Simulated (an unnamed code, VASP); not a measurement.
# Cross-check of Hf2NF2 (Hf2NF2 MXene, 1 layer) between VASP and the unnamed code

Aim: how closely do two programs agree when they are given the same cell, functional and k mesh? Of the first pair: The structure shown is the start of the unnamed-code relaxation below; VASP solves that cell, so the two are compared at the walk's first step.

Calculated with the unnamed code; plane waves, with VASP 6.6.1 beside it; PBE.

**1. Starting point**

The cell holds 5 atoms: 2 F, 2 Hf and 1 N. Cell: a = 3.217 Å, b = 3.218 Å, c = 21.684 Å, α = 90.0°, β = 90.0°, γ = 120.0°. Vacuum lies along c.

**2. The unnamed code: relaxation, PBE**

The unnamed code runs on its default PAW (the set named soft_2) files.

The two programs are compared at the cell with which this relaxation starts, whose forces are those of its first step.

Contents of input.yaml:

```yaml
crystal:
  lattice:
    - [3.2175, 0.0, 0.0]
    - [-1.60875, 2.7864367367, 0.0]
    - [0.0, 0.0, 21.6840795576]
  atoms:
    - { symbol: F, position: [0.3333333333, 0.6666666667, 0.3919926588] }
    - { symbol: Hf, position: [0.6666666667, 0.3333333333, 0.441452909] }
    - { symbol: "N", position: [0.0, 0.0, 0.5] }
    - { symbol: Hf, position: [0.3333333333, 0.6666666667, 0.558547091] }
    - { symbol: F, position: [0.6666666667, 0.3333333333, 0.6080073412] }
kpoints:
  mp_grid: { grid: [12, 12, 1] }
hamiltonian:
  xc: pbe
scf:
  occupations: { method: fermi_dirac, width: 0.05 }
  convergence: { dr2_threshold: 1.0e-08 }
efield:
  axis: 3
  dipole_correction: true
  ramp_position: 0.97
  ramp_width: 0.04
relax:
  f_tol: 0.01
  cell: { fix: [c, alpha, beta] }
output:
  write_potential: true
  write_density: true
  volumetric_format: npy
```

Launch:

```console
$ dft run input.yaml --threads 4 --pin off --max-ram 8192MiB --backend cpu --events-out ev --progress --plain --runs-dir out
```

Numbers of over 12 decimals in the logs are rounded to 6 here.

The log of the run:

```text
Warning: relax.cell: scf.convergence.dr2_threshold = 1e-8 eV is looser than the 5e-10 eV advised for a relaxation that steers and ends on the stress (1e-10 eV for each atom of the cell: 5). What an SCF threshold leaves in a stress goes as its square root, and in the free energy as the threshold itself, and one threshold admits the most on a small cell: [figures from the program's tests cut] Set scf.convergence.dr2_threshold to 5e-10 eV or tighter. The threshold is an SCF's pass mark: one that does not reach it within its budget of iterations ends unconverged, or closes short of it on a stop that the run arms, and scf.convergence.dr2_threshold's page says what that costs each kind of run
Engine: dft, aarch64-unknown-linux-gnu
Pseudopotentials: kind: paw
Pseudopotential: F, paw, valence charge 7, recommended cutoff 420 eV (normal), F.paw
Pseudopotential: Hf, paw, valence charge 26, recommended cutoff 420 eV (normal), Hf.paw
Pseudopotential: N, paw, valence charge 5, recommended cutoff 420 eV (normal), N.paw
Functional definition: PBE
  parameter kappa = 0.804
  parameter beta = 0.066725
  exchange = pbe_x(kappa = kappa, mu = beta*pi^2/3)
  correlation = pbe_c(beta = beta)
Crystal: 5 atoms, lattice volume = 194.406 Å³
Basis set: ecut = 420 eV, 3841 PW (Γ), exchange–correlation on 48×48×300 points (8 copies of the dense FFT grid, shifted against one another)
Bands: 43, of which v1, the nominal top of the filled ones, is band 36 counted from 1 (35 counted from 0)
Symmetry: 6 space group operations
k-points: 19 of 144 (time reversal used)
Non-local potential: F, projectors of the file, l = 0: 2, l = 1: 2, l = 2: 1
Non-local potential: Hf, projectors of the file, l = 0: 3, l = 1: 2, l = 2: 2, l = 3: 3
Non-local potential: N, projectors of the file, l = 0: 2, l = 1: 2, l = 2: 1
PAW form: soft (Blöchl's): semilocal exchange-correlation on the pseudo side does not see the compensation charge
PAW one-centre angular grid: F, 110 points (default); XC on 64 Gauss nodes
PAW one-centre angular grid: Hf, 590 points (default); XC on 64 Gauss nodes
PAW one-centre angular grid: N, 110 points (default); XC on 64 Gauss nodes
Initial density: superposition of atomic densities (neutral atoms: chi_scale 0, normalization atom), corrected by the library's trained network
Initial wavefunctions: pseudopotential atomic-orbital guess
Functional: x = pbe(κ = 0.804, μ = 0.219515), c = pbe(β = 0.066725)
SCF iter   1: F=—  HF=-33448.189280 eV  |F-HF|=—  |Δ(HF+E_count)|=         —  Δρ=4.88e-3  dr2=3.95e-2  ethr=1.77e-3  p=-0.000 e·Å  D=-2.73e-4 V/Å  ΔV_dip=0.01 eV  dr2_dipole=2.69e-6  V_vac-E_F(+/−)=2.09/2.08 eV  ⟨swp⟩=7.0  Hψ=3349  notcnv=0
efield: sawtooth ramp at fractional position 0.9700 (set: `efield.ramp_position`, or a place that a band, a saddle search or an elastic batch's reference lends), width 0.0400; the density the first Hamiltonian is built on has a dipole p = -0.000 e·Å; the dipole correction subtracts the counter field D = -2.73e-4 V/Å, which shifts the + side's vacuum level by +0.01 eV against the − side's; the planar-averaged density in the ramp window peaks in size at 3.8e-5 e/Å³
preconditioner: auto → LDOS  [insulator: Δε(μ)=0.175 eV  Ē_g=18.304 eV  σ=0.050 eV  W_gap=0.68  n_scr=32 (ndim 8)  ℏωp=21.8 eV  f_vac=0.684  D(μ)=1.25/eV (n_scr^D=6)  ε∞_Penn≈2.4  β→1.0]
SCF iter   2: F=—  HF=-33448.194429 eV  |F-HF|=—  |Δ(HF+E_count)|=   5.15e-3  Δρ=4.54e-3  dr2=3.05e-2  ethr=5.57e-5  p=0.000 e·Å  D=1.68e-5 V/Å  ΔV_dip=-0.00 eV  dr2_dipole=3.23e-7  V_vac-E_F(+/−)=2.09/2.09 eV  ⟨swp⟩=3.2  Hψ=1979  notcnv=0  defer=19
SCF iter   3: F=—  HF=-33448.187668 eV  |F-HF|=—  |Δ(HF+E_count)|=   6.76e-3  Δρ=4.16e-4  dr2=8.09e-4  ethr=4.30e-5  p=-0.000 e·Å  D=-3.58e-6 V/Å  ΔV_dip=0.00 eV  dr2_dipole=1.55e-8  V_vac-E_F(+/−)=2.02/2.02 eV  ⟨swp⟩=2.0  Hψ=1444  notcnv=0  defer=19
SCF iter   4: F=—  HF=-33448.187619 eV  |F-HF|=—  |Δ(HF+E_count)|=   4.87e-5  Δρ=2.04e-4  dr2=7.23e-5  ethr=1.14e-6  p=0.000 e·Å  D=1.51e-5 V/Å  ΔV_dip=-0.00 eV  dr2_dipole=5.76e-8  V_vac-E_F(+/−)=1.94/1.95 eV  ⟨swp⟩=2.7  Hψ=1484  notcnv=0  defer=19
SCF iter   5: F=—  HF=-33448.187632 eV  |F-HF|=—  |Δ(HF+E_count)|=   1.31e-5  Δρ=7.14e-5  dr2=8.66e-6  ethr=1.02e-7  p=0.000 e·Å  D=1.25e-5 V/Å  ΔV_dip=-0.00 eV  dr2_dipole=3.43e-8  V_vac-E_F(+/−)=1.94/1.94 eV  ⟨swp⟩=2.1  Hψ=1510  notcnv=0  defer=19
SCF iter   6: F=—  HF=-33448.187512 eV  |F-HF|=—  |Δ(HF+E_count)|=   1.20e-4  Δρ=1.65e-5  dr2=6.43e-7  ethr=1.22e-8  p=0.000 e·Å  D=1.39e-5 V/Å  ΔV_dip=-0.00 eV  dr2_dipole=2.01e-9  V_vac-E_F(+/−)=1.94/1.94 eV  ⟨swp⟩=3.0  Hψ=1880  notcnv=0  defer=18
[...]
efield: sawtooth ramp at fractional position 0.9700 (set: `efield.ramp_position`, or a place that a band, a saddle search or an elastic batch's reference lends), width 0.0400; the density the first Hamiltonian is built on has a dipole p = 0.000 e·Å; the dipole correction subtracts the counter field D = 8.54e-7 V/Å, which shifts the + side's vacuum level by -0.00 eV against the − side's; the planar-averaged density in the ramp window peaks in size at 1.5e-7 e/Å³
eigensolver tolerance schedule: the retry pair's looser diagonalisation over-reported the residual by 17206.41 of it (diagonalisation noise at an unbounded share of the residual, at the tolerance the schedule requests for it); recorded, not acted on — ethr = c·dr2/N_el stays at c = 1.0e-1
preconditioner: auto → LDOS  [metal: Δε(μ)=0.085 eV  Ē_g=18.072 eV  σ=0.050 eV  W_gap=0.40  n_scr=32 (ndim 8)  ℏωp=21.5 eV  f_vac=0.684  D(μ)=2.01/eV (n_scr^D=8)  β→1.0]
SCF iter   2: F=—  HF=-33449.242513 eV  |F-HF|=—  |Δ(HF+E_count)|=   5.92e-5  Δρ=6.48e-6  dr2=5.17e-8  ethr=4.97e-11  p=0.000 e·Å  D=1.56e-6 V/Å  ΔV_dip=-0.00 eV  dr2_dipole=9.78e-14  V_vac-E_F(+/−)=3.23/3.23 eV  ⟨swp⟩=4.8  Hψ=3043  notcnv=0
SCF iter   3: F=-33449.242513 eV  HF=-33449.242513 eV  |F-HF|=3.00e-9  |Δ(HF+E_count)|=   1.65e-8  Δρ=1.76e-6  dr2=3.78e-9  ethr=1.41e-11  p=0.000 e·Å  D=1.11e-6 V/Å  ΔV_dip=-0.00 eV  dr2_dipole=7.55e-14  V_vac-E_F(+/−)=3.23/3.23 eV  ⟨swp⟩=12.6  Hψ=7874  notcnv=0
SCF 11 converged in 3 iterations: F = -33449.242513 eV  dr2 = 3.78e-9
relax step  11: F+E_penalty+E_count = -33449.24251313 eV  Δ(F+E_penalty+E_count) = -3.234e-4 eV  max|allowed force component| = 5.741e-3 eV/Å  Δτ_max = 0.0000 Å  P = +0.012 GPa  Ω = 200.263 Å³  fix = [c, alpha, beta]  reactions: c +0.001 GPa  stress off target by 1.72e-2 GPa on what of the cell is left free  SCF on the basis re-selected at this cell (its energy is not comparable with the rows above)  (3 SCF iters)
basis re-selected at this cell: Δ(F+E_penalty+E_count) = -3.234e-4 eV, ΔP = +0.001 GPa vs the last step (what re-selecting the basis moved, of the pressure what is left beyond the Pulay correction that the steps carried, after the strain that the cell walked since its last selection, with what the two solves' SCF thresholds leave and, on support functions, any second-order correction that the steps lacked; it is no m [...]
WARN: The output density's exchange-correlation potential varies sharply where the density is thin. Do not read a vacuum level from v_tot or v_xc, or from such a field of the output density. On a cell that repeats whose density bears no net charge and no dipole along the vacuum's axis use v_es (v_loc + v_h of the components); under efield.dipole_correction with no amplitude use v_es + v_field, which holds any externa [...]
SCF converged after 3 iterations
Free energy (F): -33449.242513 eV
Harris-Foulkes:  -33449.242513 eV  (|F-HF|=3.00e-9)
Internal energy: -33449.227019 eV  (E = F + TS)
E sigma→0 (E₀):  -33449.234766 eV
Entropy (-TS):   -0.015495 eV (-3.099 meV/atom)
Fermi energy:    3.609734 eV
Dipole field:    D = 0.000001 V/Å  (p = 0.000001 e·Å, saw-weighted, corrected)
Work function:   Φ+ = 3.2321 eV   Φ− = 3.2321 eV
Levels:          The Fermi level and band energies are counted from a zero that moves with the ramp; work functions are not
--- Per-component energies (eV) ---
  E_band       = -1024.227404
  E_kinetic    = 1395.511841
  E_local      = -112875.850385  (includes V_loc(G=0)·N_el)
  E_nonlocal   = -2296.808800
  E_hartree    = 55433.751594
  E_xc         = -820.759462
  E_vxc        = -815.253039  (∫ρ·V_xc dr)
  E_paw        = -14381.192724  (= ΣΔE_a)
  E_vpaw       = 2700.657218  (= ΣTr[D̂ρ^β])
  E_aug_tail   = 0.004198  (compensation charges beyond the density's cutoff)
  E_efield     = 0.000000  (sawtooth field / dipole correction)
  E_vefield    = -0.000011  (∫n·V_field dr)
  E_ewald      = 40096.116719
  E_smearing   = -0.015495  (= −TS)
  E_closure    = 0.000000  (closes the sum)
  Σ components = -33449.242513   (vs F -33449.242513, Δ=0.00e0)
--- Forces (eV/Å), atoms counted from 1 ---
  atom   1  F      0.00000000    -0.00000000     0.00245272
  atom   2  Hf    -0.00000000     0.00000000    -0.00574079
  atom   3  N      0.00000000     0.00000000     0.00000039
  atom   4  Hf     0.00000000    -0.00000000     0.00574134
  atom   5  F     -0.00000000     0.00000000    -0.00245292
  max |Σ_I F_I| component: 7.40e-7 eV/Å
--- Stress (GPa, compression-positive) ---
        0.017177       0.000000       0.000000
        0.000000       0.017177       0.000000
        0.000000       0.000000       0.000636
  P = ⅓ Tr σ = 0.0117 GPa (0.117 kbar)
--- Band table (eV; the first three rows and the last of 19) ---
  k-point 0: bands = [... 32 lower, -2.1952, -2.1952, 3.0613, 3.0613, 3.5222, 4.1077, 4.4761, 5.8241, ... 3 higher]
  k-point 1: bands = [... 32 lower, -2.3657, -2.2272, 2.7353, 3.2158, 3.8012, 4.0731, 4.8031, 5.4071, ... 3 higher]
  k-point 2: bands = [... 32 lower, -2.5534, -2.2912, 2.1382, 3.6591, 3.9536, 4.4855, 5.0491, 5.6367, ... 3 higher]
  k-point 18: bands = [... 32 lower, -3.0157, -2.3715, 3.4159, 3.5223, 3.5223, 5.9983, 6.7791, 6.7791, ... 3 higher]
--- Relaxed structure (9 steps of the walk, 9 accepted, 2 SCFs on fresh bases) ---
  F+E_penalty+E_count = -33449.24251313 eV   max|allowed force component| = 5.741e-3 eV/Å   (the final SCF, on the basis selected at the relaxed cell)
  cell:  # Å, volume = 200.2634 Å³
    - [3.265615, 0, 0]
    - [-1.632808, 2.828106, 0]
    - [0, 0, 21.6840795576]
  atoms:
    - { symbol: F, position: [0.333333, 0.666667, 0.385346] }
    - { symbol: Hf, position: [0.666667, 0.333333, 0.447240] }
    - { symbol: N, position: [0, 0, 0.500000] }
    - { symbol: Hf, position: [0.333333, 0.666667, 0.552760] }
    - { symbol: F, position: [0.666667, 0.333333, 0.614654] }
```

Wall time 40 s (4 threads of Arm Neoverse V2, shared host); peak memory 0.57 GiB.

Reading the cycles: dr2 is the Hartree energy of the density residual (eV), the measure of convergence; HF is the Harris–Foulkes estimate of the energy, which meets the free energy F at convergence.

**3. VASP: single point, PBE, start cell, pair 1**

The same cell, functional, mesh and smearing now go to VASP, with its own data sets.

Lines of VASP's logs that name or quote its potential files are left out.

Contents of INCAR:

```
SYSTEM = Hf2NF2
PREC = Accurate
ENCUT = 520
EDIFF = 1E-06
NELM = 120
ISMEAR = -1
SIGMA = 0.05
LREAL = .FALSE.
ALGO = Normal
GGA = PE
NBANDS = 25
LASPH = .TRUE.
LORBIT = 11
LWAVE = .FALSE.
LCHARG = .FALSE.
ISIF = 2
LDIPOL = .TRUE.
IDIPOL = 3
DIPOL = 0.5 0.5 0.5
LVHAR = .TRUE.
GGA_COMPAT = .FALSE.
NELMDL = -8
KPAR = 2
```

Contents of POSCAR:

```
Hf2NF2
1.0
    3.2175000000      0.0000000000      0.0000000000
   -1.6087500000      2.7864370000      0.0000000000
    0.0000000000      0.0000000000     21.6840800000
F Hf N
2 2 1
Direct
    0.3333332137      0.6666664274      0.3919926508
    0.6666666069      0.3333332137      0.6080073492
    0.6666666069      0.3333332137      0.4414529000
    0.3333332137      0.6666664274      0.5585471000
    0.0000000000      0.0000000000      0.5000000000
```

Contents of KPOINTS:

```
Automatic mesh
0
Gamma
12 12 1
0 0 0
```

Potentials, in the order of the species: F, Hf_pv and N (PBE family, release 64).

Launch:

```console
$ mpirun -np 2 vasp_std
```

The log of the run:

```text
[banner, memory and clock lines left out]
running    2 mpi-ranks, on    1 nodes
 distrk:  each k-point on    1 cores,    2 groups
 distr:  one band on    1 cores,    1 groups

 POSCAR found type information on POSCAR F HfN
 POSCAR found :  3 types and       5 ions
 LDA part: xc-table for (Slater+PW92), standard interpolation
 POSCAR, INCAR and KPOINTS ok, starting setup
 FFT: planning ... GRIDC
 FFT: planning ... GRID_SOFT
 FFT: planning ... GRID
 WAVECAR not read
 entering main loop
       N       E                     dE             d eps       ncg     rms          rms(c)
DAV:   1     0.290706170592E+03    0.29071E+03   -0.20761E+04  1142   0.130E+03
DAV:   2    -0.207167659534E+02   -0.31142E+03   -0.30762E+03  1163   0.332E+02
DAV:   3    -0.479963118033E+02   -0.27280E+02   -0.27133E+02  1186   0.947E+01
DAV:   4    -0.484954434578E+02   -0.49913E+00   -0.49317E+00  1268   0.140E+01
DAV:   5    -0.485065163530E+02   -0.11073E-01   -0.10973E-01  1212   0.188E+00
DAV:   6    -0.485068539682E+02   -0.33762E-03   -0.33740E-03  1276   0.340E-01
DAV:   7    -0.485068668857E+02   -0.12918E-04   -0.12915E-04  1212   0.633E-02
DAV:   8    -0.485068674615E+02   -0.57575E-06   -0.57556E-06  1252   0.136E-02    0.641E+01
DAV:   9    -0.428189912585E+02    0.56879E+01   -0.33172E+01  1118   0.314E+01    0.466E+01
DAV:  10    -0.426340830712E+02    0.18491E+00   -0.32534E+00  1193   0.101E+01    0.864E+00
DAV:  11    -0.425186314600E+02    0.11545E+00   -0.86891E-01  1356   0.407E+00    0.164E+00
DAV:  12    -0.425108166909E+02    0.78148E-02   -0.59823E-02  1228   0.137E+00    0.937E-01
DAV:  13    -0.425080057299E+02    0.28110E-02   -0.60217E-03  1284   0.442E-01    0.452E-01
DAV:  14    -0.425080519736E+02   -0.46244E-04   -0.21538E-03  1258   0.254E-01    0.204E-01
DAV:  15    -0.425080824604E+02   -0.30487E-04   -0.16854E-03  1284   0.164E-01    0.925E-02
DAV:  16    -0.425088741932E+02   -0.79173E-03   -0.40614E-04  1164   0.812E-02    0.546E-02
DAV:  17    -0.425097861108E+02   -0.91192E-03   -0.39416E-04  1192   0.594E-02    0.296E-02
DAV:  18    -0.425101231893E+02   -0.33708E-03   -0.12862E-04  1244   0.245E-02    0.746E-03
DAV:  19    -0.425101535835E+02   -0.30394E-04   -0.48899E-06   948   0.970E-03    0.791E-03
DAV:  20    -0.425102237035E+02   -0.70120E-04   -0.18314E-05   900   0.605E-03    0.184E-03
DAV:  21    -0.425102358833E+02   -0.12180E-04   -0.37290E-06   900   0.289E-03    0.363E-03
DAV:  22    -0.425102425228E+02   -0.66395E-05   -0.22711E-06   763   0.194E-03    0.977E-04
DAV:  23    -0.425102436272E+02   -0.11044E-05   -0.36137E-07   840   0.848E-04    0.506E-04
DAV:  24    -0.425102438639E+02   -0.23670E-06   -0.53295E-08   717   0.469E-04
   1 F= -.42510244E+02 E0= -.42505054E+02  d E =-.103788E-01
```

Parts of OUTCAR (step 3):

```text
ion  position               nearest neighbor table
   1  0.333  0.667  0.392-   3 2.14   3 2.14   3 2.15
   2  0.667  0.333  0.608-   4 2.14   4 2.14   4 2.15
   3  0.667  0.333  0.441-   1 2.14   1 2.14   1 2.15   5 2.25   5 2.25   5 2.25   4 3.15   4 3.15
                             4 3.15
   4  0.333  0.667  0.559-   2 2.14   2 2.14   2 2.15   5 2.25   5 2.25   5 2.25   3 3.15   3 3.15
                             3 3.15
   5  0.000  0.000  0.500-   4 2.25   3 2.25   3 2.25   4 2.25   4 2.25   3 2.25

  LATTYP: Found a hexagonal cell.
 ALAT       =     3.2175000000
 C/A-ratio  =     6.7394188034

 Subroutine GETGRP returns: Found 12 space group operations
 (whereof 12 operations were pure point group operations)

The static configuration has the point symmetry D_3d.

 Found     19 irreducible k-points:

   k-points           NKPTS =     19   k-points in BZ     NKDIM =     19   number of bands    NBANDS=     25

   dimension x,y,z NGX =    24 NGY =   24 NGZ =  162
   dimension x,y,z NGXF=    48 NGYF=   48 NGZF=  324

   ENCUT  =  520.0 eV  38.22 Ry    6.18 a.u.   5.98  5.98 40.32*2*pi/ulx,y,z

   NELECT =      39.0000    total number of electrons

 k-points in reciprocal lattice and weights: Automatic mesh
   0.00000000  0.00000000  0.00000000       0.007
   0.08333333 -0.00000000  0.00000000       0.042
   0.16666667  0.00000000  0.00000000       0.042
   0.25000000  0.00000000  0.00000000       0.042
   0.33333333  0.00000000  0.00000000       0.042
   0.41666667  0.00000000  0.00000000       0.042
   0.50000000  0.00000000  0.00000000       0.021
   0.08333333  0.08333333  0.00000000       0.042
   0.16666667  0.08333333  0.00000000       0.083
[...]
0.33333333  0.25000000  0.00000000       0.083
   0.33333333  0.33333333  0.00000000       0.014

 dipolmoment           0.000000      0.000000      0.000000 electrons x Angstroem

 average (electrostatic) potential at core
       1 -83.2308       2 -83.2308       3 -42.8402       4 -42.8402       5 -69.6516

 E-fermi :   1.0906

 k-point     1 :       0.0000    0.0000    0.0000
  band No.  band energies     occupation
    ...
     18      -4.1540      2.00000
     19       0.5355      1.99997
     20       0.7814      1.99588
     21       0.7814      1.99588
     22       0.8825      1.96931
     23       1.2097      0.16906
     24       2.5297      0.00000
     25       2.9431      0.00000

 k-point     2 :       0.0833   -0.0000    0.0000
  band No.  band energies     occupation
    ...
     18      -4.2065      2.00000
     19       0.4717      1.99999
     20       0.7957      1.99452
     21       0.9071      1.95025
     22       0.9554      1.87450
     23       1.3278      0.01725
     24       2.6615      0.00000
     25       2.8804      0.00000

 k-point     3 :       0.1667    0.0000    0.0000
  band No.  band energies     occupation
    ...
     16      -5.2158      2.00000
     17      -4.9522      2.00000
     18      -4.3211      2.00000
     19      -0.1418      2.00000
     20       0.9724      1.82794
     21       1.4333      0.00211
     22       1.4391      0.00187
     23       1.6127      0.00006
     24       2.8531      0.00000
     25       3.1180      0.00000

  Total        4.1007868      4.1007876      1.8737780      0.0000000      0.0000000      0.0000000
  in kB       33.7962873     33.7962937     15.4425825      0.0000000      0.0000000      0.0000000
  external PRESSURE =      27.6783878 kB  Pullay stress =       0.0000000 kB

  energy-cutoff  :      520.00
  volume of cell :      194.41
      direct lattice vectors                 reciprocal lattice vectors
     3.217500000  0.000000000  0.000000000     0.310800311  0.179440626  0.000000000
    -1.608750000  2.786437000  0.000000000     0.000000000  0.358881252  0.000000000
     0.000000000  0.000000000 21.684080000     0.000000000  0.000000000  0.046116782

 POSITION                                       TOTAL-FORCE (eV/Angst)
 -----------------------------------------------------------------------------------
      0.00000      1.85762      8.50000        -0.000000     -0.000000     -2.876405
      1.60875      0.92881     13.18408        -0.000000      0.000000      2.876405
      1.60875      0.92881      9.57250         0.000000     -0.000000      4.526102
      0.00000      1.85762     12.11158         0.000000      0.000000     -4.526102
      0.00000      0.00000     10.84204         0.000000      0.000000     -0.000000
 -----------------------------------------------------------------------------------
    total drift:                               -0.000000      0.001984      0.000000

  FREE ENERGIE OF THE ION-ELECTRON SYSTEM (eV)
  ---------------------------------------------------
  free  energy   TOTEN  =       -42.5102438639 eV

  energy  without entropy=      -42.4998651070  energy(sigma->0) =      -42.50505449

 vacuum level on the upper side and lower side of the slab         3.033         3.033

 total charge
# of ion       s       p       d       tot
------------------------------------------
    1        1.742   4.403   0.000   6.145
    2        1.742   4.403   0.000   6.145
    3        0.265   6.454   1.818   8.537
    4        0.265   6.454   1.818   8.537
    5        1.235   2.477   0.000   3.712
--------------------------------------------------
tot          5.249  24.191   3.637  33.077

[... 3 further parts left out ...]
```

This run has no spin polarisation. Its electron count is odd, so without a moment it is a metal by construction. Harder data sets than Hf_pv exist (the GW ones), and pressures, volumes and forces can shift noticeably with them.

[end of part 1 of 2]

[Lines on the potential files, build, host, timing and source positions are cut from VASP's logs without a mark.]

[Logs are printed without paths, hosts, clocks, repeated set-up lines and the standing remarks that a program may print on its own settings, such as how far it seeks lower states.]

[Hosts, paths, dates, database ids (printed as entryN), source tags and the programs' standing remarks are cut or masked in the printed files.]

[VASP runs that did not converge can be left out without a line of their own.]
